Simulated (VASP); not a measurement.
# CuIr2S4 (P1) in VASP: single point with r2SCAN

Aim: the single point of CuIr2S4 with r2SCAN.

Everything below comes from runs of VASP 6.6.1. Logs are shortened: lines on timing, memory, paths and dates and some standing lists are left out, and cuts for length are marked.

**1. The cell of the first run**

The typed cell holds 14 atoms: a = 7.068 Å, b = 7.079 Å, c = 7.009 Å, α = 60.05°, β = 59.70°, γ = 59.73°.

**2. Single point, r2SCAN**

Contents of POSCAR:

```
CuIr2S4
1.0
    0.0131330000      4.9864410000      5.0093230000
    4.9830220000     -0.0056800000      5.0281360000
    4.9451360000      4.9673680000      0.0322070000
Cu Ir S
2 4 8
Direct
    0.0300780000      0.9962200000      0.9869230000
    0.2483120000      0.2353310000      0.2681870000
    0.6012380000      0.6265410000      0.6591270000
    0.1028940000      0.6087000000      0.6550770000
    0.6269520000      0.6341830000      0.1247510000
    0.5921560000      0.1286270000      0.6560320000
    0.3714160000      0.3860080000      0.4001070000
    0.3916950000      0.8623700000      0.8634310000
    0.3827510000      0.4047230000      0.8286460000
    0.9002420000      0.4047440000      0.8470790000
    0.8514820000      0.4092160000      0.3748750000
    0.8375960000      0.8821910000      0.8727680000
    0.3865200000      0.8251590000      0.3802750000
    0.8637930000      0.8718490000      0.4156530000
```

Contents of INCAR.step1:

```
ALGO = Normal ; EDIFF = 1E-4
ENCUT = 520 ; GGA = PE
ISMEAR = 0 ; LASPH = T
LCHARG = F ; LREAL = F
LWAVE = T ; NBANDS = 66
NELM = 60 ; PREC = Accurate
SIGMA = 0.1679
```

Contents of INCAR.step2:

```
ALGO = Normal ; EDIFF = 1E-7
ENCUT = 520 ; ISIF = 2
ISMEAR = 0 ; ISTART = 1
LASPH = T ; LCHARG = T
LELF = T ; LMIXTAU = T
LREAL = F ; LVHAR = T
LWAVE = F ; METAGGA = R2SCAN
NBANDS = 66 ; NELM = 60
PREC = Accurate ; SIGMA = 0.1679
```

Contents of KPOINTS:

```
Automatic mesh
0
Gamma
  3 3 3
  0.5 0 0
```

Potentials or basis: VASP PAW PBE potentials, release 64 (Cu, Ir, S).

Run with:

```bash
> cat potpaw_PBE.64/Cu/POTCAR potpaw_PBE.64/Ir/POTCAR potpaw_PBE.64/S/POTCAR > POTCAR
> cp INCAR.step1 INCAR
> mpirun -np 1 vasp_std > vasp.out
> cp INCAR.step2 INCAR
> mpirun -np 1 vasp_std > vasp.out
```

OUTCAR:

```text
EDIFF = 1E-7
   ENCUT = 520
   ISIF = 2
   ISMEAR = 0
   ISTART = 1
   LASPH = T
   LREAL = F
   METAGGA = R2SCAN
   NELM = 60
   PREC = Accurate

 ion  position               nearest neighbor table
   1  0.030  0.996  0.987-   8 2.08  10 2.36  12 2.45  14 2.45
   2  0.248  0.235  0.268-  11 2.29   7 2.34  13 2.37   9 2.52
   3  0.601  0.627  0.659-   8 2.19   9 2.23  10 2.46  13 2.49  11 2.50  14 2.54   5 3.39
   4  0.103  0.609  0.655-  10 2.04   9 2.30   7 2.38  14 2.39  12 2.45  13 2.52   5 3.32   6 3.41

   5  0.627  0.634  0.125-  13 2.23  12 2.30  11 2.37   8 2.48  10 2.52   7 2.52   4 3.32   3 3.39
                             6 3.40
   6  0.592  0.129  0.656-   9 2.26  12 2.31   8 2.36   7 2.38  14 2.47  11 2.70   5 3.40   4 3.41

   7  0.371  0.386  0.400-   2 2.34   4 2.38   6 2.38   5 2.52
   8  0.392  0.862  0.863-   1 2.08   3 2.19   6 2.36   5 2.48
   9  0.383  0.405  0.829-   3 2.23   6 2.26   4 2.30   2 2.52
  10  0.900  0.405  0.847-   4 2.04   1 2.36   3 2.46   5 2.52
  11  0.851  0.409  0.375-   2 2.29   5 2.37   3 2.50   6 2.70
  12  0.838  0.882  0.873-   5 2.30   6 2.31   1 2.45   4 2.45
  13  0.387  0.825  0.380-   5 2.23   2 2.37   3 2.49   4 2.52
  14  0.864  0.872  0.416-   4 2.39   1 2.45   6 2.47   3 2.54

  LATTYP: Found a triclinic cell.
 ALAT       =    18.5912544644
 B/A-ratio  =     0.5333253430
 C/A-ratio  =     0.8481045980
 COS(alpha) =     0.0014642191
 COS(beta)  =     0.5952604256
 COS(gamma) =     0.7998972830

  Lattice vectors:

 A1 = (  14.8717810000, -10.0033150000,  -4.9394900000)
 A2 = (   9.9150250000,  -0.0247530000,   0.0510200000)
 A3 = (   0.0116200000, -14.9459300000,  -5.0227170000)

Analysis of symmetry for initial positions (statically):
=====================================================================
 Subroutine PRICEL returns:
 Original cell was already a primitive cell.

 Routine SETGRP: Setting up the symmetry group for a
 triclinic supercell.

 Subroutine GETGRP returns: Found  1 space group operations
 (whereof  1 operations were pure point group operations)
 out of a pool of  2 trial point group operations.

The static configuration has the point symmetry C_1 .

Analysis of symmetry for dynamics (positions and initial velocities):
=====================================================================
 Subroutine PRICEL returns:
[... 135 lines left out ...]
   EMIN   =  10.00;   EMAX   =-10.00  energy-range for DOS
   EFERMI =   0.00;   METHOD = LEGACY
   ISMEAR =     0;   SIGMA  =   0.17  broadening in eV -4-tet -1-fermi 0-gaus
   EFERMI_NEDOS =   21; number of points for ismear=-14 and -15
   IALGO  =     38    algorithm
   IMIX   =      4    mixing-type and parameters
     AMIX     =   0.40;   BMIX     =  1.00
     AMIX_MAG =   1.60;   BMIX_MAG =  1.00
  volume/ion in A,a.u.               =      17.64       119.06
  Fermi-wavevector in a.u.,A,eV,Ry     =   1.234854  2.333535 20.747024  1.524863
  Thomas-Fermi vector in A             =   2.369527
   LORBIT       =      0    0 simple, 1 ext, 2 COOP (PROOUT), +10 PAW based schemes
   METAGGA = R2SCAN    functional components
   LHFCALC =     F    Hartree Fock is set to
   AEXX    =    0.0000 exact exchange contribution
   IVDW    =     0    specifies the selected vdW correction
   LEPSILON=     F    determine dielectric tensor
   LRPA    =     F    only Hartree local field effects (RPA)
 non-spin polarized calculation
 Gauss-broadening in eV      SIGMA  =   0.17
  energy-cutoff  :      520.00
  volume of cell :      246.99
 maximum number of plane-waves:      6665
 NGX is ok and might be reduce to    54
   NGX = 27   NGY = 27   NGZ = 27

 number of electron     106.0000008 magnetization

 Free energy of the ion-electron system (eV)
  ---------------------------------------------------
  ext. energy  EPLUGINS =         0.00000000
  ---------------------------------------------------
  free energy    TOTEN  =      -299.63308596 eV

  energy without entropy =     -299.52549169  energy(sigma->0) =     -299.57928882

 E-fermi :   5.9228     XC(G=0): -11.4401

 val. band max:        5.8970975646   @ k =   0.1667   0.0000   0.3333
 cond. band min:       5.9274176337   @ k =   0.1667   0.0000   0.0000
 fundamental gap:      0.0303200690
 Fermi energy:         5.9227996708

 k-point     1 :       0.1667    0.0000    0.0000
  band No.  band energies     occupation
      1     -10.1060      2.00000
      2      -8.8199      2.00000
      3      -8.6540      2.00000
      4      -8.3873      2.00000
      5      -8.1458      2.00000
      6      -7.8052      2.00000
[... 941 lines left out ...]
     64      11.6893      0.00000
     65      12.1950      0.00000
 [bands above 65 left out]

------------------------ aborting loop because EDIFF is reached ----------------------------------------

  FORCE on cell =-STRESS in cart. coord.  units (eV):
  Direction    XX          YY          ZZ          XY          YZ          ZX
  --------------------------------------------------------------------------------------
  -------------------------------------------------------------------------------------
  Total        3.9114268     -1.3884744      6.8185843     -2.1883460      0.7497963     -1.0172847
  in kB       25.3724128     -9.0066741     44.2303906    -14.1952335      4.8637346     -6.5988623
  external PRESSURE =      20.1987098 kB  Pullay stress =       0.0000000 kB

 VOLUME and BASIS-vectors are now :
 -----------------------------------------------------------------------------
  energy-cutoff  :      520.00
  volume of cell :      246.99
      direct lattice vectors                 reciprocal lattice vectors
     0.013133000  4.986441000  5.009323000    -0.101123597  0.100020501  0.100329272
     4.983022000 -0.005680000  5.028136000     0.100094286 -0.100291895  0.099571355
     4.945136000  4.967368000  0.032207000     0.101626331  0.100794629 -0.100600646

 POSITION                                       TOTAL-FORCE (eV/Angst)
 -----------------------------------------------------------------------------------
      9.84505      5.04673      5.19159         0.985840     -0.831653     -1.043362
      2.50214      2.56904      2.43579        -0.058096     -0.109491      0.123638
      6.38944      6.26861      6.18336        -2.753871     -0.427763      1.955691
      6.27396      3.76363      3.59715         0.070125     -0.604735      6.715771
      3.78529      3.74234      6.33338        -1.479871     -0.410822     -1.439409
      3.89290      6.21077      3.63418        -1.732586     -0.370270      1.763686
      3.90695      3.83733      3.81433        -0.726015      0.025507      0.417624
      8.57214      6.23725      6.32605         1.275577      1.430519      0.983864
      6.11954      6.02246      3.97901         1.146365      1.481498     -2.101253
      6.21759      8.69446      6.57199         0.905079     -0.697551     -6.330847
      3.90412      6.10568      6.33502         0.063277      0.209271     -1.280389
      8.72293      8.50697      8.65967        -0.168222      0.793452      0.479518
      5.99737      3.81164      6.09746         2.271944      0.186482      0.409322
      6.41125      6.36700      8.72418         0.200453     -0.674443     -0.653854
 -----------------------------------------------------------------------------------
    total drift:                                0.002372      0.004749      0.000366

  FREE ENERGIE OF THE ION-ELECTRON SYSTEM (eV)
  ---------------------------------------------------
  free  energy   TOTEN  =      -299.6330859566 eV

  energy  without entropy=     -299.5254916881  energy(sigma->0) =     -299.57928882
```

OUTCAR.step1:

```text
EDIFF = 1E-4
   ENCUT = 520
   GGA = PE
   ISMEAR = 0
[... 1217 lines left out ...]
      3.90412      6.10568      6.33502         0.138315      0.173698     -1.272531
      8.72293      8.50697      8.65967        -0.179656      0.741702      0.490610
      5.99737      3.81164      6.09746         2.192412      0.217720      0.286535
      6.41125      6.36700      8.72418         0.226893     -0.620902     -0.641837
 -----------------------------------------------------------------------------------
    total drift:                                0.000632      0.000083      0.000959

  FREE ENERGIE OF THE ION-ELECTRON SYSTEM (eV)
  ---------------------------------------------------
  free  energy   TOTEN  =       -78.7320964679 eV

  energy  without entropy=      -78.6200350725  energy(sigma->0) =      -78.67606577
```

OSZICAR.step1:

```text
N       E                     dE             d eps       ncg     rms          rms(c)
DAV:   1     0.118186510494E+04    0.11819E+04   -0.43666E+04  1848   0.168E+03
DAV:   2     0.106764601404E+03   -0.10751E+04   -0.10318E+04  1860   0.456E+02
DAV:   3    -0.688120456429E+02   -0.17558E+03   -0.16401E+03  2402   0.190E+02
DAV:   4    -0.838109337028E+02   -0.14999E+02   -0.14668E+02  2848   0.621E+01
DAV:   5    -0.843248831569E+02   -0.51395E+00   -0.51023E+00  2704   0.112E+01    0.450E+01
DAV:   6    -0.852194193841E+02   -0.89454E+00   -0.93168E+01  2688   0.173E+02    0.232E+01
DAV:   7    -0.784210789038E+02    0.67983E+01   -0.41231E+01  2576   0.126E+02    0.148E+01
DAV:   8    -0.789041851679E+02   -0.48311E+00   -0.85928E+00  2336   0.143E+01    0.872E+00
DAV:   9    -0.788084231293E+02    0.95762E-01   -0.98023E-01  2696   0.905E+00    0.263E+00
DAV:  10    -0.787375937975E+02    0.70829E-01   -0.48855E-01  2696   0.152E+01    0.130E+00
DAV:  11    -0.787344669867E+02    0.31268E-02   -0.10510E-01  2904   0.604E+00    0.117E+00
DAV:  12    -0.787336112210E+02    0.85577E-03   -0.10858E-02  2912   0.111E+00    0.106E+00
DAV:  13    -0.787331759763E+02    0.43524E-03   -0.43622E-03  2920   0.141E+00    0.521E-01
DAV:  14    -0.787324788055E+02    0.69717E-03   -0.50065E-03  2920   0.124E+00    0.222E-01
DAV:  15    -0.787320608290E+02    0.41798E-03   -0.16919E-03  2344   0.101E+00    0.911E-02
DAV:  16    -0.787320964679E+02   -0.35639E-04   -0.50978E-04  1832   0.146E-01
   1 F= -.78732096E+02 E0= -.78676066E+02  d E =-.112061E+00
```

Wall time 44 min (1 thread of Oxide Virtual Turin-like, shared host); peak memory 0.5 GiB.

What came out:

| Property | Result |
| --- | --- |
| Free energy | -299.6331 eV |
| Pressure | 2.0 GPa |
| Largest force | 6.743 eV/Å |
| Band gap on the k mesh | zero (bands 53 and 54 overlap by 0.06 eV) |

Forces in eV/Å, atoms in the order of the input:
```
Cu   0.986 -0.832 -1.043
Cu  -0.058 -0.109  0.124
Ir  -2.754 -0.428  1.956
Ir   0.070 -0.605  6.716
Ir  -1.480 -0.411 -1.439
Ir  -1.733 -0.370  1.764
S   -0.726  0.026  0.418
S    1.276  1.431  0.984
S    1.146  1.481 -2.101
S    0.905 -0.698 -6.331
S    0.063  0.209 -1.280
S   -0.168  0.793  0.480
S    2.272  0.186  0.409
S    0.200 -0.674 -0.654
```

Stress tensor (GPa, compression positive):
```
 2.54 -1.42 -0.66
-1.42 -0.90  0.49
-0.66  0.49  4.42
```

Caveat: the k points lie up to 0.37 Å⁻¹ apart; the PAW data sets were made with another functional, which shifts forces and pressure a little; spin-orbit coupling is left out, which moves the levels of the heavy elements. With open d or f shells a metallic result of r2SCAN can be an artefact of self-interaction; +U or a hybrid may open a gap.

The gap in the log of VASP goes by the Fermi energy; the results here count the filled bands.